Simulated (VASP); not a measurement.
Level of theory: LDA (Ceperley-Alder, Perdew-Zunger), VASP's LDA PAW potentials (set 64) (plane waves; VASP).

VASP ran on this input.

INCAR:
```
! general
SYSTEM              = InP
PREC                = Accurate
ENCUT               = 500
LREAL               = .FALSE.
LASPH               = .TRUE.

! electronic loop
EDIFF               = 1E-6
NELM                = 100
ALGO                = Normal
LMAXMIX             = 4

! smearing
ISMEAR              = 0
SIGMA               = 0.05

! ions
IBRION              = 2
NSW                 = 30
ISIF                = 3
EDIFFG              = -0.01

! output
LWAVE               = .FALSE.
LCHARG              = .FALSE.

! other
LATTICE_CONSTRAINTS = .FALSE. .FALSE. .TRUE.
```

### POSCAR
```
InP
1
    5.6966757707     0.0000000000     0.0000000000
    0.0000000000     4.0429983631     0.0000000000
    0.0000000000     0.0000000000     4.1915166703
In P
2 2
Direct
  0.0000000000   0.0000000000   0.0000000000
  0.5000000000   0.5000000000   0.5000000000
  0.2500000000   0.0000000000   0.5000000000
  0.7500000000   0.5000000000   0.0000000000
```

KPOINTS:
```
Regular mesh
0
gamma
 4 6 6
0 0 0
```

POTCAR, in this order: In_d P (LDA.64 set). Program: vasp_std.

What VASP printed:

OSZICAR:
```
       N       E                     dE             d eps       ncg     rms          rms(c)
DAV:   1     0.298186676107E+03    0.29819E+03   -0.16529E+04  2112   0.185E+03
DAV:   2     0.102625789025E+02   -0.28792E+03   -0.28344E+03  2142   0.423E+02
DAV:   3    -0.189903350731E+02   -0.29253E+02   -0.28843E+02  2628   0.152E+02
DAV:   4    -0.201478897353E+02   -0.11576E+01   -0.11556E+01  2556   0.319E+01
DAV:   5    -0.202132350707E+02   -0.65345E-01   -0.65339E-01  3330   0.669E+00    0.891E+00
DAV:   6    -0.193855036472E+02    0.82773E+00   -0.17922E+00  2874   0.194E+01    0.510E+00
DAV:   7    -0.193033214069E+02    0.82182E-01   -0.66546E-01  3324   0.537E+00    0.165E+00
DAV:   8    -0.192911028471E+02    0.12219E-01   -0.86212E-02  3234   0.358E+00    0.742E-01
DAV:   9    -0.192901833953E+02    0.91945E-03   -0.14759E-02  2916   0.200E+00    0.256E-01
DAV:  10    -0.192897576837E+02    0.42571E-03   -0.17454E-03  3292   0.623E-01    0.115E-01
DAV:  11    -0.192897676362E+02   -0.99526E-05   -0.40245E-04  3296   0.184E-01    0.122E-01
DAV:  12    -0.192897644981E+02    0.31382E-05   -0.72721E-05  2866   0.625E-02    0.265E-02
DAV:  13    -0.192897630549E+02    0.14432E-05   -0.59126E-06  2264   0.232E-02    0.199E-02
DAV:  14    -0.192897623681E+02    0.68679E-06   -0.50238E-06  2126   0.125E-02
   1 F= -.19289762E+02 E0= -.19289762E+02  d E =-.192898E+02
       N       E                     dE             d eps       ncg     rms          rms(c)
DAV:   1    -0.193252680120E+02   -0.35505E-01   -0.43702E+00  3202   0.179E+01    0.146E+00
DAV:   2    -0.193074219850E+02    0.17846E-01   -0.15973E-01  3156   0.571E+00    0.472E-01
DAV:   3    -0.193012913360E+02    0.61306E-02   -0.14071E-02  3026   0.174E+00    0.257E-01
DAV:   4    -0.193005496759E+02    0.74166E-03   -0.30852E-03  3080   0.567E-01    0.142E-01
DAV:   5    -0.193004841402E+02    0.65536E-04   -0.32733E-04  3084   0.238E-01    0.411E-02
DAV:   6    -0.193004868518E+02   -0.27116E-05   -0.43424E-05  2434   0.655E-02    0.218E-02
DAV:   7    -0.193004866898E+02    0.16194E-06   -0.19318E-06  1748   0.185E-02
   2 F= -.19300487E+02 E0= -.19300487E+02  d E =-.107243E-01
       N       E                     dE             d eps       ncg     rms          rms(c)
DAV:   1    -0.193019967017E+02   -0.15098E-02   -0.15652E-01  3276   0.359E+00    0.267E-01
DAV:   2    -0.193013489123E+02    0.64779E-03   -0.52294E-03  2910   0.109E+00    0.887E-02
DAV:   3    -0.193011300515E+02    0.21886E-03   -0.63421E-04  3212   0.370E-01    0.476E-02
DAV:   4    -0.193011100754E+02    0.19976E-04   -0.98638E-05  2930   0.960E-02    0.253E-02
DAV:   5    -0.193011063576E+02    0.37179E-05   -0.89839E-06  2754   0.529E-02    0.649E-03
DAV:   6    -0.193011065611E+02   -0.20352E-06   -0.25250E-06  1486   0.161E-02
   3 F= -.19301107E+02 E0= -.19301107E+02  d E =-.113442E-01
       N       E                     dE             d eps       ncg     rms          rms(c)
DAV:   1    -0.193098323829E+02   -0.87260E-02   -0.36167E-01  3162   0.764E+00    0.575E-01
DAV:   2    -0.193041029136E+02    0.57295E-02   -0.18489E-02  2832   0.243E+00    0.223E-01
DAV:   3    -0.193027644077E+02    0.13385E-02   -0.40773E-03  2994   0.104E+00    0.121E-01
DAV:   4    -0.193027162963E+02    0.48111E-04   -0.48541E-04  2744   0.221E-01    0.554E-02
DAV:   5    -0.193026905941E+02    0.25702E-04   -0.44961E-05  3612   0.109E-01    0.336E-02
DAV:   6    -0.193026902557E+02    0.33842E-06   -0.12637E-05  2956   0.325E-02    0.942E-03
DAV:   7    -0.193026902353E+02    0.20354E-07   -0.91681E-07  1206   0.183E-02
   4 F= -.19302690E+02 E0= -.19302690E+02  d E =-.158367E-02
       N       E                     dE             d eps       ncg     rms          rms(c)
DAV:   1    -0.193064196958E+02   -0.37294E-02   -0.17593E-01  3162   0.529E+00    0.402E-01
DAV:   2    -0.193036370991E+02    0.27826E-02   -0.89967E-03  2838   0.169E+00    0.156E-01
DAV:   3    -0.193029878812E+02    0.64922E-03   -0.19764E-03  2976   0.725E-01    0.842E-02
DAV:   4    -0.193029644668E+02    0.23414E-04   -0.23543E-04  2752   0.154E-01    0.388E-02
DAV:   5    -0.193029518941E+02    0.12573E-04   -0.21690E-05  3594   0.758E-02    0.232E-02
DAV:   6    -0.193029516888E+02    0.20530E-06   -0.57166E-06  2322   0.226E-02
   5 F= -.19302952E+02 E0= -.19302952E+02  d E =-.184513E-02
```

OUTCAR:
```
------------------------ aborting loop because EDIFF is reached ----------------------------------------
  FORCE on cell =-STRESS in cart. coord.  units (eV):
  Direction    XX          YY          ZZ          XY          YZ          ZX
  --------------------------------------------------------------------------------------
  Total        1.4034439      1.9311673     -0.0367007      0.0000000      0.0000000      0.0000000
  in kB       23.2942431     32.0533514     -0.6091559      0.0000000      0.0000000      0.0000000
  external PRESSURE =      18.2461462 kB  Pullay stress =       0.0000000 kB
  volume of cell :       96.53
      direct lattice vectors                 reciprocal lattice vectors
     5.696675771  0.000000000  0.000000000     0.175540972  0.000000000  0.000000000
     0.000000000  4.042998363  0.000000000     0.000000000  0.247341183  0.000000000
     0.000000000  0.000000000  4.191138118     0.000000000  0.000000000  0.238598675
  FREE ENERGIE OF THE ION-ELECTRON SYSTEM (eV)
  ---------------------------------------------------
  free  energy   TOTEN  =       -19.3029516888 eV

  energy  without entropy=      -19.3029516888  energy(sigma->0) =      -19.30295169

 reached required accuracy - stopping structural energy minimisation
```
(Selected blocks of OUTCAR.)

File CONTCAR:
```
InP
   1.00000000000000
     5.6966757706999998    0.0000000000000000    0.0000000000000000
     0.0000000000000000    4.0429983630999997    0.0000000000000000
     0.0000000000000000    0.0000000000000000    4.1911381176554130
  In              P
     2     2
Direct
     0.0034240667695862    0.0000000000000000    0.0000000000000000
     0.5034240667695862    0.5000000000000000    0.5000000000000000
     0.2465759332304139    0.0000000000000000    0.5000000000000000
     0.7465759332304138    0.5000000000000000    0.0000000000000000
```

The compound is InP in the zinc blende structure. This cell is a film held at an in-plane strain of -2 % and -2 %. Symmetry was kept, so distortions that lower it aren't found.
